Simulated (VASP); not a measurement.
OSZICAR of a VASP run on Ga35InN36:

**OSZICAR**
```
       N       E                     dE             d eps       ncg     rms          rms(c)
DAV:   1    -0.529805248970E+03   -0.52981E+03   -0.22435E+01   369   0.124E+01    0.980E+00
DAV:   2    -0.529969388681E+03   -0.16414E+00   -0.69102E-01   450   0.139E+00    0.674E+00
DAV:   3    -0.529937528781E+03    0.31860E-01   -0.20413E-02   414   0.368E-01    0.397E+00
DAV:   4    -0.529981403416E+03   -0.43875E-01   -0.20283E-02   414   0.298E-01    0.240E+00
DAV:   5    -0.529994720708E+03   -0.13317E-01   -0.17268E-02   423   0.278E-01    0.137E+00
DAV:   6    -0.529988683539E+03    0.60372E-02   -0.32845E-03   405   0.156E-01    0.775E-01
DAV:   7    -0.529986637606E+03    0.20459E-02   -0.19071E-03   405   0.108E-01    0.427E-01
DAV:   8    -0.529986042996E+03    0.59461E-03   -0.66295E-04   459   0.655E-02    0.237E-01
DAV:   9    -0.529985875054E+03    0.16794E-03   -0.40515E-04   450   0.485E-02    0.130E-01
DAV:  10    -0.529985848927E+03    0.26128E-04   -0.18327E-04   414   0.254E-02    0.746E-02
DAV:  11    -0.529985851640E+03   -0.27133E-05   -0.14636E-04   324   0.176E-02    0.454E-02
DAV:  12    -0.529985870506E+03   -0.18867E-04   -0.14389E-04   207   0.120E-02    0.336E-02
DAV:  13    -0.529985892731E+03   -0.22224E-04   -0.15531E-04   225   0.103E-02    0.306E-02
DAV:  14    -0.529985919925E+03   -0.27194E-04   -0.17939E-04   207   0.866E-03    0.314E-02
DAV:  15    -0.529985950831E+03   -0.30906E-04   -0.20442E-04   216   0.767E-03    0.336E-02
DAV:  16    -0.529985986593E+03   -0.35762E-04   -0.23933E-04   216   0.792E-03    0.362E-02
DAV:  17    -0.529986028065E+03   -0.41472E-04   -0.27807E-04   216   0.817E-03    0.391E-02
DAV:  18    -0.529986076196E+03   -0.48131E-04   -0.32467E-04   225   0.881E-03    0.423E-02
DAV:  19    -0.529986132267E+03   -0.56071E-04   -0.37811E-04   225   0.916E-03    0.457E-02
DAV:  20    -0.529986197448E+03   -0.65181E-04   -0.43966E-04   261   0.962E-03    0.494E-02
DAV:  21    -0.529986273156E+03   -0.75709E-04   -0.51169E-04   225   0.105E-02    0.533E-02
DAV:  22    -0.529986361075E+03   -0.87919E-04   -0.59470E-04   243   0.114E-02    0.574E-02
DAV:  23    -0.529986463336E+03   -0.10226E-03   -0.69310E-04   297   0.123E-02    0.624E-02
DAV:  24    -0.529986581918E+03   -0.11858E-03   -0.80129E-04   252   0.123E-02    0.669E-02
DAV:  25    -0.529986719055E+03   -0.13714E-03   -0.92915E-04   288   0.137E-02    0.724E-02
DAV:  26    -0.529986877554E+03   -0.15850E-03   -0.10740E-03   306   0.144E-02    0.776E-02
DAV:  27    -0.529987060133E+03   -0.18258E-03   -0.12383E-03   297   0.156E-02    0.835E-02
DAV:  28    -0.529987270186E+03   -0.21005E-03   -0.14258E-03   351   0.168E-02    0.898E-02
DAV:  29    -0.529987511053E+03   -0.24087E-03   -0.16354E-03   351   0.174E-02    0.962E-02
DAV:  30    -0.529987786225E+03   -0.27517E-03   -0.18694E-03   360   0.187E-02    0.103E-01
DAV:  31    -0.529988099296E+03   -0.31307E-03   -0.21292E-03   360   0.201E-02    0.110E-01
DAV:  32    -0.529988454040E+03   -0.35474E-03   -0.24158E-03   378   0.215E-02    0.117E-01
DAV:  33    -0.529988853858E+03   -0.39982E-03   -0.27262E-03   405   0.228E-02    0.125E-01
DAV:  34    -0.529989301799E+03   -0.44794E-03   -0.30605E-03   423   0.240E-02    0.132E-01
DAV:  35    -0.529989800508E+03   -0.49871E-03   -0.34156E-03   432   0.256E-02    0.140E-01
DAV:  36    -0.529990351784E+03   -0.55128E-03   -0.37841E-03   432   0.271E-02    0.148E-01
DAV:  37    -0.529990956172E+03   -0.60439E-03   -0.41620E-03   432   0.288E-02    0.156E-01
DAV:  38    -0.529991613222E+03   -0.65705E-03   -0.45402E-03   450   0.305E-02    0.163E-01
DAV:  39    -0.529992320489E+03   -0.70727E-03   -0.49050E-03   423   0.321E-02    0.170E-01
DAV:  40    -0.529993073946E+03   -0.75346E-03   -0.52507E-03   450   0.337E-02    0.177E-01
DAV:  41    -0.529993868090E+03   -0.79414E-03   -0.55617E-03   432   0.353E-02    0.182E-01
DAV:  42    -0.529994695267E+03   -0.82718E-03   -0.58246E-03   450   0.367E-02    0.188E-01
DAV:  43    -0.529995546349E+03   -0.85108E-03   -0.60338E-03   441   0.382E-02    0.192E-01
DAV:  44    -0.529996411131E+03   -0.86478E-03   -0.61736E-03   441   0.394E-02    0.195E-01
DAV:  45    -0.529997278666E+03   -0.86753E-03   -0.62445E-03   432   0.404E-02    0.197E-01
DAV:  46    -0.529998137970E+03   -0.85930E-03   -0.62362E-03   450   0.412E-02    0.199E-01
DAV:  47    -0.529998978157E+03   -0.84019E-03   -0.61569E-03   432   0.419E-02    0.198E-01
DAV:  48    -0.529999789514E+03   -0.81136E-03   -0.60049E-03   441   0.423E-02    0.197E-01
DAV:  49    -0.530000563790E+03   -0.77428E-03   -0.57926E-03   441   0.425E-02    0.195E-01
DAV:  50    -0.530001294243E+03   -0.73045E-03   -0.55238E-03   441   0.425E-02
   1 F= -.53000129E+03 E0= -.53000129E+03  d E =-.116929E-04
```

Problem. Which electronic solver shows in the log?

Solution. It is blocked Davidson (ALGO = Normal, or the opening steps of other solvers). The INCAR had ALGO = Normal.

Problem. Can the final energy be trusted as converged?

Solution. The run did not converge; its last values are not results. It stopped with EDIFF = 1E-5, NELM = 50 (HSE06 screened hybrid, plane waves, VASP's PBE PAW potentials (set 64)).  The cell is charged, with a uniform compensating background. The supercell is sampled at Γ alone, which is coarse: total energies, pressure and levels can be off, energies of defects by several tenths of an eV.

The cell is a supercell with a defect, built from GaN (wurtzite): In_Ga, charge +2. The cell's shape comes from a PBE relaxation. The run is not spin-polarised, so no state with unpaired spins was tried.
